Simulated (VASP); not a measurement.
Method: optB88-vdW, VASP's PBE PAW potentials (set 64) (plane waves; VASP).

A VASP calculation is set up with these files.

### KPOINTS
```
k-points along high-symmetry lines
10
Line-mode
Reciprocal
  0.000000   0.000000   0.000000 ! GAMMA
  0.500000  -0.000000   0.000000 ! M

  0.500000  -0.000000   0.000000 ! M
  0.333333   0.333333   0.000000 ! K

  0.333333   0.333333   0.000000 ! K
  0.000000   0.000000   0.000000 ! GAMMA

  0.000000   0.000000   0.000000 ! GAMMA
  0.000000   0.000000   0.500000 ! A

  0.000000   0.000000   0.500000 ! A
  0.500000  -0.000000   0.500000 ! L

  0.500000  -0.000000   0.500000 ! L
  0.333333   0.333333   0.500000 ! H

  0.333333   0.333333   0.500000 ! H
  0.000000   0.000000   0.500000 ! A

  0.500000  -0.000000   0.500000 ! L
  0.500000  -0.000000   0.000000 ! M

  0.333333   0.333333   0.500000 ! H
  0.333333   0.333333   0.000000 ! K
```

File POSCAR:
```
PtSe2
10.2323740
  0.1855796565  -0.3214334190   0.0000000000
  0.1855796565   0.3214334190   0.0000000000
  0.0000000000   0.0000000000   0.5000000151
Pt Se
1 2
Cartesian
  0.0000000000   0.0000000000   0.0000000000
  0.1855796565   0.1071446873   0.1279189421
  0.1855796565  -0.1071446873   0.3720810730
```

### INCAR
```
AGGAC=0.0
ALGO=Normal
EDIFF=1E-7
ENCUT=520
GGA=BO
ICHARG=11
ISMEAR=0
LASPH=.TRUE.
LCHARG=.FALSE.
LMAXMIX=6
LORBIT=11
LREAL=.FALSE.
LUSE_VDW=.TRUE.
LWAVE=.FALSE.
NELM=100
PARAM1=0.1833333333
PARAM2=0.22
PREC=Accurate
SIGMA=0.05
SYSTEM=PtSe2
```

POTCAR, in this order: Pt Se (PBE.64 set). Program: vasp_std. Read from the step before: CHGCAR.

The resulting files:

### OUTCAR
```
 ion  position               nearest neighbor table
   1  0.000  0.000  0.000-   2 2.55   3 2.55   3 2.55   2 2.55   3 2.55   2 2.55
   2  0.333  0.667  0.256-   1 2.55   1 2.55   1 2.55
   3  0.667  0.333  0.744-   1 2.55   1 2.55   1 2.55
  LATTYP: Found a hexagonal cell.
 ALAT       =     3.7978411269
 C/A-ratio  =     1.3471303783
 Subroutine PRICEL returns:
 Original cell was already a primitive cell.
 Subroutine GETGRP returns: Found 12 space group operations
The static configuration has the point symmetry D_3d.
The dynamic configuration has the point symmetry D_3d.
 Subroutine INISYM returns: Found 12 space group operations
   k-points           NKPTS =     90   k-points in BZ     NKDIM =     90   number of bands    NBANDS=     15
   number of dos      NEDOS =    301   number of ions     NIONS =      3
   total plane-waves  NPLWV =  31360
   dimension x,y,z NGX =    28 NGY =   28 NGZ =   40
   dimension x,y,z NGXF=    56 NGYF=   56 NGZF=   80
   ions per type =               1   2
   PREC   = accura    normal or accurate (medium, high low for compatibility)
   ISTART =      0    job   : 0-new  1-cont  2-samecut
   ICHARG =     11    charge: 1-file 2-atom 10-const
   ISPIN  =      1    spin polarized calculation?
   LNONCOLLINEAR =      F non collinear calculations
   LSORBIT =      F    spin-orbit coupling
   INIWAV =      1    electr: 0-lowe 1-rand  2-diag
   ENCUT  =  520.0 eV  38.22 Ry    6.18 a.u.   7.06  7.06  9.51*2*pi/ulx,y,z
   NELM   =    100;   NELMIN=  2; NELMDL= -5     # of ELM steps
   EDIFF  = 0.1E-06   stopping-criterion for ELM
   LREAL  =      F    real-space projection
   NLSPLINE    = F    spline interpolate recip. space projectors
   LMAXMIX     =    6 max onsite mixed and CHGCAR
   VOSKOWN=      0    Vosko Wilk Nusair interpolation
   EDIFFG = 0.1E-05   stopping-criterion for IOM
   NSW    =      0    number of steps for IOM
   NBLOCK =      1;   KBLOCK =      1    inner block; outer block
   IBRION =     -1    ionic relax: 0-MD 1-quasi-New 2-CG
   NFREE  =      0    steps in history (QN), initial steepest desc. (CG)
   ISIF   =      2    stress and relaxation
   ISYM   =      2    0-nonsym 1-usesym 2-fastsym
   TEIN   =    0.0    initial temperature
   TEBEG  =    0.0;   TEEND  =   0.0 temperature during run
   SMASS  =  -3.00    Nose mass-parameter (am)
   PSTRESS=    0.0 pullay stress
   NELECT =      22.0000    total number of electrons
   EFERMI =   0.00;   METHOD = LEGACY
   ISMEAR =     0;   SIGMA  =   0.05  broadening in eV -4-tet -1-fermi 0-gaus
   IALGO  =     38    algorithm
   LDIAG  =      T    sub-space diagonalisation (order eigenvalues)
   IMIX   =      4    mixing-type and parameters
     AMIX     =   0.40;   BMIX     =  1.00
     AMIX_MAG =   1.60;   BMIX_MAG =  1.00
     AMIN     =   0.10
   GGA     = BO    functional components
   VOSKOWN =     0    Vosko Wilk Nusair interpolation
   LHFCALC =     F    Hartree Fock is set to
   LHFONE  =     F    Hartree Fock one center treatment
   AEXX    =    0.0000 exact exchange contribution
   LUSE_VDW   =     T    switch on vdW DFT
   IVDW    =     0    specifies the selected vdW correction
   LEPSILON=     F    determine dielectric tensor
   LRPA    =     F    only Hartree local field effects (RPA)
  energy-cutoff  :      520.00
  volume of cell :       63.91
      direct lattice vectors                 reciprocal lattice vectors
     1.898920452 -3.289026960  0.000000000     0.263307502 -0.152020645  0.000000000
     1.898920452  3.289026960  0.000000000     0.263307502  0.152020645  0.000000000
     0.000000000  0.000000000  5.116187154     0.000000000  0.000000000  0.195458057
 k-point     1 :   0.0000 0.0000 0.0000  plane waves:    1681
 k-point     2 :   0.0556 0.0000 0.0000  plane waves:    1709
 k-point     3 :   0.1111 0.0000 0.0000  plane waves:    1711
 k-point     4 :   0.1667 0.0000 0.0000  plane waves:    1714
 k-point     5 :   0.2222 0.0000 0.0000  plane waves:    1724
 k-point     6 :   0.2778 0.0000 0.0000  plane waves:    1720
 k-point     7 :   0.3333 0.0000 0.0000  plane waves:    1720
...
```

### OSZICAR
```
       N       E                     dE             d eps       ncg     rms          rms(c)
DAV:   1     0.122679100879E+03    0.12268E+03   -0.10156E+04  2708   0.128E+03
DAV:   2    -0.345713793167E+01   -0.12614E+03   -0.12343E+03  3491   0.238E+02
DAV:   3    -0.812216852016E+01   -0.46650E+01   -0.46305E+01  3232   0.482E+01
DAV:   4    -0.816038570119E+01   -0.38217E-01   -0.38206E-01  3309   0.482E+00
DAV:   5    -0.816094957343E+01   -0.56387E-03   -0.56387E-03  3317   0.543E-01
DAV:   6    -0.816096496300E+01   -0.15390E-04   -0.15389E-04  3450   0.877E-02
DAV:   7    -0.816096545338E+01   -0.49038E-06   -0.49076E-06  3449   0.148E-02
DAV:   8    -0.816096547049E+01   -0.17111E-07   -0.16563E-07  3173   0.276E-03
   1 F= -.81609655E+01 E0= -.81594116E+01  d E =-.310765E-02
```

OUTCAR:
```
 val. band max:        5.6778387663   @ k =   0.1481   0.1481   0.5000

 cond. band min:       5.7035787629   @ k =   0.2963   0.2963   0.0000



 k-point     1 :       0.0000    0.0000    0.0000
  band No.  band energies     occupation
      1      -9.4789      2.00000
      2      -7.0040      2.00000
      3      -0.9700      2.00000
      4      -0.1801      2.00000
      5      -0.1801      2.00000
      6       2.0629      2.00000
      7       2.0629      2.00000
      8       3.2634      2.00000
      9       4.7467      2.00000
     10       4.7467      2.00000
     11       6.1663      0.00000
     12       6.9362      0.00000
     13       6.9362      0.00000
     14       9.4472      0.00000
     15       9.5003      0.00000

 k-point     2 :       0.0556    0.0000    0.0000
  band No.  band energies     occupation
      1      -9.4479      2.00000
      2      -7.0163      2.00000
      3      -0.9303      2.00000
      4      -0.1600      2.00000
      5      -0.1574      2.00000
      6       2.0226      2.00000
      7       2.0395      2.00000
      8       3.2009      2.00000
      9       4.5996      2.00000
     10       4.7134      2.00000
     11       6.0138      0.00000
     12       6.9508      0.00000
     13       6.9555      0.00000
     14       9.6516      0.00000
     15       9.7351      0.00000

 k-point     3 :       0.1111    0.0000    0.0000
  band No.  band energies     occupation
      1      -9.3565      2.00000
      2      -7.0521      2.00000
      3      -0.8136      2.00000
      4      -0.1017      2.00000
      5      -0.0893      2.00000
      6       1.8829      2.00000
      7       1.9775      2.00000
      8       3.0102      2.00000
      9       4.2941      2.00000
     10       4.6071      2.00000
     11       5.6433      1.76455
     12       6.9995      0.00000
     13       7.0034      0.00000
     14      10.1584      0.00000
     15      10.2883      0.00000

...
```

The density is held fixed in this step, so its total energy and stress have no physical meaning. Unless said otherwise, spin-orbit coupling is left out, though it shifts the bands of the heavy elements here.

The compound is PtSe2 in the 1T layered structure. It was relaxed first. It comes out metallic at this level: band 11 is filled at some k-points and empty at others. The "val. band max" and "cond. band min" in the log are therefore only the levels next to the Fermi level on this path, not the edges of a gap.
